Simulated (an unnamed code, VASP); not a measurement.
# SnH: VASP beside the unnamed code

Aim: how closely do two programs agree when they are given the same cell, functional and k mesh? The cell is generated by rule, not measured, and may not be a known phase. The cell is taken from a series of runs on this material, whose earlier steps may have relaxed, scaled, displaced or heated it; both programs get it as it stands.

Main program and level: unnamed code; plane waves, with VASP 6.6.1 beside it; LDA.

The structure was built from a prototype and need not be the compound's stable phase.

### Step 1. The structure

Symmetry: P4_2/mnm, No. 136, tetragonal system. Conventional cell: a = 4.532 Å, b = 4.532 Å, c = 6.153 Å, α = 90.00°, β = 90.00°, γ = 90.00°. Sn has 2 H at 1.86 Å nearest. H has 2 Sn at 1.86 Å and 1 H at 1.88 Å nearest. Farther neighbours are not listed.

As a file:

```cif
data_structure
_symmetry_space_group_name_H-M 'P 1'
_symmetry_Int_Tables_number 1
_cell_length_a 4.5318
_cell_length_b 4.5318
_cell_length_c 6.1531
_cell_angle_alpha 90.000
_cell_angle_beta 90.000
_cell_angle_gamma 90.000
_cell_volume 126.37
loop_
_atom_site_label
_atom_site_type_symbol
_atom_site_fract_x
_atom_site_fract_y
_atom_site_fract_z
_atom_site_occupancy
Sn1 Sn 0.24989 0.75011 0.00000 1
Sn2 Sn 0.75011 0.24989 0.00000 1
Sn3 Sn 0.25011 0.25011 0.50000 1
Sn4 Sn 0.74989 0.74989 0.50000 1
H5 H 0.50000 0.50000 0.34751 1
H6 H 0.00000 0.00000 0.15249 1
H7 H 0.50000 0.50000 0.65249 1
H8 H 0.00000 0.00000 0.84751 1
```

### Step 2. The unnamed code: single point, LDA, pair 1

Unnamed-code runs on norm-conserving files, of PseudoDojo where its log says so.

With cell and atoms fixed, the geometry can't cause a difference; cores, projectors, grids and the points listed under the comparison can.

The input, input.yaml:

```yaml
crystal:
  lattice:
    - [-3.2044336889, -3.2044336889, 0.0]
    - [-3.2044336889, 3.2044336889, 0.0]
    - [0.0, 0.0, -6.1531286746]
  atoms:
    - { symbol: Sn, position: [0.2498887919, 0.7501112081, 0.0] }
    - { symbol: Sn, position: [0.7501112081, 0.2498887919, 0.0] }
    - { symbol: Sn, position: [0.2501112081, 0.2501112081, 0.5] }
    - { symbol: Sn, position: [0.7498887919, 0.7498887919, 0.5] }
    - { symbol: H, position: [0.5, 0.5, 0.3475113689] }
    - { symbol: H, position: [1.0, 1.0, 0.1524886311] }
    - { symbol: H, position: [0.5, 0.5, 0.6524886311] }
    - { symbol: H, position: [1.0, 1.0, 0.8475113689] }
kpoints:
  mp_grid: { grid: [8, 8, 6] }
hamiltonian:
  xc: lda
  pseudopotentials: { kind: nc }
scf:
  occupations: { method: methfessel_paxton, width: 0.2 }
output:
  forces: true
  stress: true
  eigenvalues: true
```

Started as:

```sh
> dft run input.yaml --threads 8 --pin off --max-ram 14336MiB --backend cpu --events-out ev --progress --plain --runs-dir out
```

The log of the run:

```text
Engine: dft, x86_64-unknown-linux-gnu
Pseudopotentials: kind: nc
Pseudopotential: Sn, nc, valence charge 14, recommended cutoff 979.609905 eV (normal), Sn.nc.paw (PseudoDojo's, or run here from an input of PseudoDojo's: the run reads no file of this project's for it)
Pseudopotential: H, nc, valence charge 1, recommended cutoff 1006.821291 eV (normal), H.nc.paw (PseudoDojo's, or run here from an input of PseudoDojo's: the run reads no file of this project's for it)
Functional definition: SPW92
  exchange = slater_x
  correlation = pw_c
Crystal: 8 atoms, lattice volume = 126.366 Å³
Basis set: ecut = 1006.821291 eV, 9147 PW (Γ)
Bands: 38, of which v1, the nominal top of the filled ones, is band 30 counted from 1 (29 counted from 0)
Symmetry: 16 space group operations
Space group: P42/mnm (ITA 136), of the structure as read, at distance tolerance 5.0e-5 Å
k-points: 60 of 384
Non-local potential: Sn, projectors of the file, l = 0: 2, l = 1: 2, l = 2: 2
Non-local potential: H, projectors of the file, l = 0: 2, l = 1: 1
Initial density: superposition of atomic densities (chi_scale 0.1, normalization cell, long waves kept (reshape's long-wave potential 0.00 eV rms))
Initial wavefunctions: pseudopotential atomic-orbital guess
Functional: x = slater, c = lda
SCF iter   1: F=—  HF=-8613.172330 eV  |F-HF|=—  |Δ(HF+E_count)|=         —  Δρ=4.86e-2  dr2=3.00e0  ethr=3.10e-3  ⟨swp⟩=6.5  Hψ=8978  notcnv=0  defer=2
preconditioner: auto → Kerker (q_TF=auto, 2.410 Å⁻¹)  [metal: Δε(μ)=0.019 eV  Ē_g=18.723 eV  σ=0.200 eV  W_gap=0.08  n_scr=28 (ndim 8)  ℏωp=25.6 eV  f_vac=0.000  D(μ)=1.98/eV (n_scr^D=6)]
SCF iter   2: F=—  HF=-8612.407818 eV  |F-HF|=—  |Δ(HF+E_count)|=   7.65e-1  S|Δr|=    0.00e0  Δρ=2.55e-2  dr2=9.52e-1  ethr=3.10e-3  ⟨swp⟩=2.0  Hψ=3028  notcnv=0  defer=45
SCF iter   3: F=—  HF=-8612.059567 eV  |F-HF|=—  |Δ(HF+E_count)|=   3.48e-1  S|Δr|=    0.00e0  Δρ=3.53e-3  dr2=7.29e-3  ethr=1.59e-3  ⟨swp⟩=2.8  Hψ=3230  notcnv=0  defer=45
SCF iter   4: F=—  HF=-8612.063023 eV  |F-HF|=—  |Δ(HF+E_count)|=   3.46e-3  S|Δr|=    0.00e0  Δρ=8.18e-4  dr2=9.19e-4  ethr=1.22e-5  ⟨swp⟩=2.3  Hψ=4529  notcnv=0  defer=111
SCF iter   5: F=—  HF=-8612.062877 eV  |F-HF|=—  |Δ(HF+E_count)|=   1.46e-4  S|Δr|=    0.00e0  Δρ=3.47e-4  dr2=6.19e-5  ethr=1.53e-6  ⟨swp⟩=2.0  Hψ=3949  notcnv=0  defer=111
SCF iter   6: F=—  HF=-8612.063187 eV  |F-HF|=—  |Δ(HF+E_count)|=   3.09e-4  S|Δr|=    0.00e0  Δρ=8.01e-5  dr2=6.85e-6  ethr=1.03e-7  ⟨swp⟩=2.3  Hψ=3463  notcnv=0  defer=116
SCF iter   7: F=—  HF=-8612.063185 eV  |F-HF|=—  |Δ(HF+E_count)|=   1.09e-6  S|Δr|=    0.00e0  Δρ=1.97e-5  dr2=2.11e-7  ethr=1.14e-8  ⟨swp⟩=2.2  Hψ=3014  notcnv=0  defer=116
SCF iter   8: F=-8612.063185 eV  HF=-8612.063185 eV  |F-HF|=4.47e-9  |Δ(HF+E_count)|=   6.30e-8  S|Δr|=    0.00e0  Δρ=3.10e-6  dr2=7.63e-9  ethr=1.67e-10  ⟨swp⟩=11.7  Hψ=11491  notcnv=0
SCF 1 converged in 8 iterations: F = -8612.063185 eV  dr2 = 7.63e-9
SCF converged after 8 iterations
Stability not checked: this state was not tested for a lower state beside it, because cold or Methfessel-Paxton smearing, or corrected tetrahedra, fill the levels in a way that the test cannot read (fill_not_monotonic; see scf.lower_state_search)
Free energy (F): -8612.063185 eV
Harris-Foulkes:  -8612.063185 eV  (|F-HF|=4.47e-9)
Internal energy: -8612.062170 eV  (E = F + TS)
E sigma→0 (E₀):  -8612.062932 eV
Entropy (-TS):   -0.001015 eV (-0.127 meV/atom)
Fermi energy:    9.684566 eV
--- Per-component energies (eV) ---
  E_band       = -394.509278
  E_kinetic    = 5157.094425
  E_local      = -5646.287751  (includes V_loc(G=0)·N_el)
  E_nonlocal   = -2426.229769
  E_hartree    = 1969.260608
  E_xc         = -2401.178807
  E_vxc        = -1417.604904  (∫ρ·V_xc dr)
  E_ewald      = -5264.720877
  E_smearing   = -0.001015  (= −TS)
  E_closure    = -0.000000  (closes the sum)
  Σ components = -8612.063185   (vs F -8612.063185, Δ=0.00e0)
--- Forces (eV/Å), atoms counted from 1 ---
  atom   1  Sn     0.00000000    -1.27967335     0.00000000
  atom   2  Sn    -0.00000000     1.27967335     0.00000000
  atom   3  Sn     1.27967335    -0.00000000     0.00000000
  atom   4  Sn    -1.27967335    -0.00000000     0.00000000
  atom   5  H      0.00000000     0.00000000     1.36828637
  atom   6  H      0.00000000     0.00000000    -1.36828637
  atom   7  H     -0.00000000     0.00000000    -1.36828637
  atom   8  H      0.00000000     0.00000000     1.36828637
  max |Σ_I F_I| component: 2.22e-16 eV/Å
--- Stress (GPa, compression-positive) ---
        4.845416       0.000000       0.000000
       -0.000000       4.845416       0.000000
        0.000000       0.000000       7.509491
  P = ⅓ Tr σ = 5.7334 GPa (57.334 kbar)
--- Band table (eV; the first three rows and the last of 60) ---
  k-point 0: bands = [... 26 lower, 6.2729, 7.0618, 7.0813, 9.4390, 11.0565, 11.0565, 12.7695, 12.7695, ... 4 higher]
  k-point 1: bands = [... 26 lower, 5.6306, 7.1703, 7.5787, 9.1773, 10.7276, 10.7276, 12.8462, 13.0787, ... 4 higher]
  k-point 2: bands = [... 26 lower, 5.4630, 7.4877, 7.6737, 8.5978, 10.2900, 10.2900, 12.0779, 13.0210, ... 4 higher]
  k-point 59: bands = [... 26 lower, 5.2402, 5.2402, 8.0107, 8.0107, 11.3020, 11.3020, 12.5600, 12.5600, ... 4 higher]
```

The job ended after 4.6 s (8 threads of AMD EPYC 7R43 (Zen 3), shared host; peak memory 1.3 GiB).

Reading the cycles: dr2 is the Hartree energy of the density residual (eV), the measure of convergence; HF is the Harris–Foulkes estimate of the energy, which meets the free energy F at convergence.

The run ends at a pressure of 5.73 GPa, with forces up to 1.4 eV/Å.

### Step 3. VASP: single point, LDA, pair 1

The same cell, functional (in two slightly different forms), mesh and smearing now go to VASP, with its own data sets.

Lines of VASP's logs that name or quote its potential files are left out.

The input, INCAR:

```
SYSTEM = SnH
PREC = Accurate
ENCUT = 500
EDIFF = 1E-06
NELM = 120
ISMEAR = 1
SIGMA = 0.2
LREAL = .FALSE.
ALGO = Normal
GGA = PW92
NBANDS = 38
LORBIT = 11
LWAVE = .FALSE.
LCHARG = .FALSE.
ISIF = 2
LASPH = .TRUE.
GGA_COMPAT = .FALSE.
KPAR = 2
```

The input, POSCAR:

```
SnH
1.0
   -3.2044336889     -3.2044336889      0.0000000000
   -3.2044336889      3.2044336889      0.0000000000
    0.0000000000      0.0000000000     -6.1531286746
Sn H
4 4
Direct
    0.2498887919      0.7501112081      0.0000000000
    0.7501112081      0.2498887919      0.0000000000
    0.2501112081      0.2501112081      0.5000000000
    0.7498887919      0.7498887919      0.5000000000
    0.5000000000      0.5000000000      0.3475113689
    1.0000000000      0.0000000000      0.1524886311
    0.5000000000      0.5000000000      0.6524886311
    1.0000000000      0.0000000000      0.8475113689
```

The input, KPOINTS:

```
Automatic mesh
0
Gamma
8 8 6
0 0 0
```

PAW data sets: Sn_d and H (LDA family, release 64).

Started as:

```sh
> mpirun -np 2 vasp_std
```

The log of the run:

```text
[banner, memory and clock lines left out]
running    2 mpi-ranks, on    1 nodes
 distrk:  each k-point on    1 cores,    2 groups
 distr:  one band on    1 cores,    1 groups

 POSCAR found type information on POSCAR SnH
 POSCAR found :  2 types and       8 ions
|                                                                             |
|               ----> ADVICE to this user running VASP <----                  |
|                                                                             |
|     You enforced a specific xc type in the INCAR file but a different       |
|     [... a line on the potential file left out ...]
|     I HOPE YOU KNOW WHAT YOU ARE DOING!                                     |
|                                                                             |

 LDA part: xc-table for (Slater(with rela. corr.)+PW92), standard interpolation
 POSCAR, INCAR and KPOINTS ok, starting setup
 FFT: planning ... GRIDC
 FFT: planning ... GRID_SOFT
 FFT: planning ... GRID
 WAVECAR not read
 entering main loop
       N       E                     dE             d eps       ncg     rms          rms(c)
DAV:   1     0.597257411101E+03    0.59726E+03   -0.29371E+04  4700   0.234E+03
DAV:   2     0.581777394305E+02   -0.53908E+03   -0.52759E+03  4568   0.598E+02
DAV:   3    -0.252352425096E+02   -0.83413E+02   -0.81506E+02  5084   0.200E+02
DAV:   4    -0.296159661808E+02   -0.43807E+01   -0.43499E+01  5264   0.499E+01
DAV:   5    -0.297460885004E+02   -0.13012E+00   -0.13009E+00  5540   0.887E+00    0.680E+00
DAV:   6    -0.287120882478E+02    0.10340E+01   -0.83912E-01  5854   0.619E+00    0.340E+00
DAV:   7    -0.285203128925E+02    0.19178E+00   -0.13599E+00  5496   0.524E+00    0.701E-01
DAV:   8    -0.285238580561E+02   -0.35452E-02   -0.24735E-01  4926   0.325E+00    0.437E-01
DAV:   9    -0.285222158526E+02    0.16422E-02   -0.11334E-02  5244   0.847E-01    0.158E-01
DAV:  10    -0.285224255753E+02   -0.20972E-03   -0.38185E-03  6272   0.336E-01    0.919E-02
DAV:  11    -0.285222235473E+02    0.20203E-03   -0.95234E-04  5810   0.216E-01    0.242E-02
DAV:  12    -0.285222300963E+02   -0.65491E-05   -0.22504E-04  4862   0.942E-02    0.136E-02
DAV:  13    -0.285222318871E+02   -0.17908E-05   -0.85039E-06  5218   0.167E-02    0.949E-03
DAV:  14    -0.285222282567E+02    0.36304E-05   -0.51918E-06  4020   0.130E-02    0.496E-03
DAV:  15    -0.285222280931E+02    0.16362E-06   -0.28566E-06  3822   0.750E-03
   1 F= -.28522228E+02 E0= -.28521886E+02  d E =-.102719E-02
```

OUTCAR, selected parts (step 3):

```text
ion  position               nearest neighbor table
   1  0.250  0.750  0.000-   6 1.86   8 1.86   2 3.20   2 3.20   2 3.20   2 3.21
   2  0.750  0.250  0.000-   6 1.86   8 1.86   1 3.20   1 3.20   1 3.20   1 3.21
   3  0.250  0.250  0.500-   5 1.86   7 1.86   4 3.20   4 3.20   4 3.20   4 3.21
   4  0.750  0.750  0.500-   5 1.86   7 1.86   3 3.20   3 3.20   3 3.20   3 3.21
   5  0.500  0.500  0.348-   3 1.86   4 1.86
   6  0.000  0.000  0.152-   1 1.86   2 1.86
   7  0.500  0.500  0.652-   3 1.86   4 1.86
   8  0.000  0.000  0.848-   1 1.86   2 1.86

  LATTYP: Found a simple tetragonal cell.
 ALAT       =     4.5317535826
 C/A-ratio  =     1.3577809478

 Subroutine GETGRP returns: Found 16 space group operations
 (whereof  8 operations were pure point group operations)

The static configuration has the point symmetry D_2h.
 The point group associated with its full space group is D_4h.

 Found     60 irreducible k-points:

   k-points           NKPTS =     60   k-points in BZ     NKDIM =     60   number of bands    NBANDS=     38

   dimension x,y,z NGX =    36 NGY =   36 NGZ =   48
   dimension x,y,z NGXF=    72 NGYF=   72 NGZF=   96

   ENCUT  =  500.0 eV  36.75 Ry    6.06 a.u.   8.26  8.26 11.22*2*pi/ulx,y,z

   NELECT =      60.0000    total number of electrons

 k-points in reciprocal lattice and weights: Automatic mesh
   0.00000000  0.00000000  0.00000000       0.003
   0.12500000  0.00000000  0.00000000       0.010
   0.25000000  0.00000000  0.00000000       0.010
   0.37500000  0.00000000  0.00000000       0.010
   0.50000000  0.00000000  0.00000000       0.005
   0.12500000  0.12500000  0.00000000       0.010
   0.25000000  0.12500000  0.00000000       0.021
   0.37500000  0.12500000  0.00000000       0.021
   0.50000000  0.12500000  0.00000000       0.010
[...]
0.50000000  0.37500000  0.50000000       0.010
   0.50000000  0.50000000  0.50000000       0.003

 average (electrostatic) potential at core
       1 -99.9936       2 -99.9936       3 -99.9936       4 -99.9936       5 -30.6901
       6 -30.6901       7 -30.6901       8 -30.6901

 E-fermi :   7.0377

 k-point     1 :       0.0000    0.0000    0.0000
  band No.  band energies     occupation
    ...
     26       2.4852      2.00000
     27       3.6199      2.00000
     28       4.4087      2.00000
     29       4.4219      2.00000
     30       6.7848      2.07046
     31       8.3970     -0.00000
     32       8.3970     -0.00000
     33      10.1071     -0.00000
     34      10.1071     -0.00000
     35      10.8542     -0.00000
    ...

 k-point     2 :       0.1250    0.0000    0.0000
  band No.  band energies     occupation
    ...
     26       2.7053      2.00000
     27       3.8914      2.00000
     28       4.1852      2.00000
     29       5.0685      2.00000
     30       6.7028      2.03938
     31       8.2747     -0.00000
     32       8.4783     -0.00000
     33       9.2939     -0.00000
     34       9.7104     -0.00000
     35      10.8462     -0.00000
    ...

 k-point     3 :       0.2500    0.0000    0.0000
  band No.  band energies     occupation
    ...
     26       3.1287      2.00000
     27       3.5561      2.00000
     28       4.3646      2.00000
     29       6.3817      2.00004
     30       6.6575      2.02173
     31       8.0328     -0.00000
     32       8.2002     -0.00000
     33       8.6455     -0.00000
     34       8.6849     -0.00000
     35      10.5188     -0.00000
    ...

  Total        3.6657484      3.6657484      5.7646172      0.0000000      0.0000000      0.0000000
  in kB       46.4777040     46.4777040     73.0890781      0.0000000      0.0000000      0.0000000
  external PRESSURE =      55.3481620 kB  Pullay stress =       0.0000000 kB

  energy-cutoff  :      500.00
  volume of cell :      126.37
      direct lattice vectors                 reciprocal lattice vectors
    -3.204433689 -3.204433689  0.000000000    -0.156033811 -0.156033811  0.000000000
    -3.204433689  3.204433689  0.000000000    -0.156033811  0.156033811  0.000000000
     0.000000000  0.000000000 -6.153128675     0.000000000  0.000000000 -0.162518948

 POSITION                                       TOTAL-FORCE (eV/Angst)
 -----------------------------------------------------------------------------------
     -3.20443      1.60293      0.00000         0.000000     -1.239510      0.000000
     -3.20443     -1.60293      0.00000         0.000000      1.239510      0.000000
     -1.60293      0.00000     -3.07656         1.239510      0.000000      0.000000
     -4.80594      0.00000     -3.07656        -1.239510      0.000000      0.000000
     -3.20443      0.00000     -2.13828         0.000000      0.000000      1.347893
      0.00000      0.00000     -0.93828        -0.000000      0.000000     -1.347893
     -3.20443      0.00000     -4.01485         0.000000      0.000000     -1.347893
      0.00000      0.00000     -5.21485         0.000000      0.000000      1.347893
 -----------------------------------------------------------------------------------
    total drift:                               -0.000000      0.000000     -0.000000

  FREE ENERGIE OF THE ION-ELECTRON SYSTEM (eV)
  ---------------------------------------------------
  free  energy   TOTEN  =       -28.5222280931 eV

  energy  without entropy=      -28.5212008986  energy(sigma->0) =      -28.52188569

 total charge
# of ion       s       p       d       tot
------------------------------------------
    1        1.305   0.984  10.014  12.303
    2        1.305   0.984  10.014  12.303
    3        1.305   0.984  10.014  12.303
    4        1.305   0.984  10.014  12.303
    5        0.527   0.017   0.000   0.544
    6        0.527   0.017   0.000   0.544
    7        0.527   0.017   0.000   0.544
    8        0.527   0.017   0.000   0.544
--------------------------------------------------
tot          7.327   4.007  40.054  51.389

[... 3 further parts left out ...]
```

The run ends at a pressure of 5.53 GPa, with forces up to 1.3 eV/Å.

### Step 4. Differences

Known differences besides the potentials themselves: the cutoff is 1006.82 eV in the unnamed code and 500 eV in VASP; VASP's log shows a relativistic correction to its local exchange, the unnamed code's none. Total energies have different zeros and are not compared.

The two programs side by side:

```
      quantity  unnamed  VASP  difference
pressure (GPa)    5.73  5.53       +0.20
```

Forces (eV/Å; atoms numbered as in POSCAR):

```
atom       unnamed x, y, z          VASP x, y, z
 Sn1  0.000, -1.280, 0.000  0.000, -1.240, 0.000
 Sn2   0.000, 1.280, 0.000   0.000, 1.240, 0.000
 Sn3   1.280, 0.000, 0.000   1.240, 0.000, 0.000
 Sn4  -1.280, 0.000, 0.000  -1.240, 0.000, 0.000
  H5   0.000, 0.000, 1.368   0.000, 0.000, 1.348
  H6  0.000, 0.000, -1.368  0.000, 0.000, -1.348
  H7  0.000, 0.000, -1.368  0.000, 0.000, -1.348
  H8   0.000, 0.000, 1.368   0.000, 0.000, 1.348
```

The forces differ by 18 meV/Å r.m.s., which is 2.5 % of the r.m.s. force of 0.748 eV/Å (both taken over all components).

(Part 1 of 2 ends here.)

[Lines on the potential files, build, host, timing and source positions are cut from VASP's logs without a mark.]

[Logs are printed without paths, hosts, clocks, repeated set-up lines and the standing remarks that a program may print on its own settings, such as how far it seeks lower states.]

[Hosts, paths, dates, database ids (printed as entryN), source tags and the programs' standing remarks are cut or masked in the printed files.]

[VASP runs that did not converge can be left out without a line of their own.]
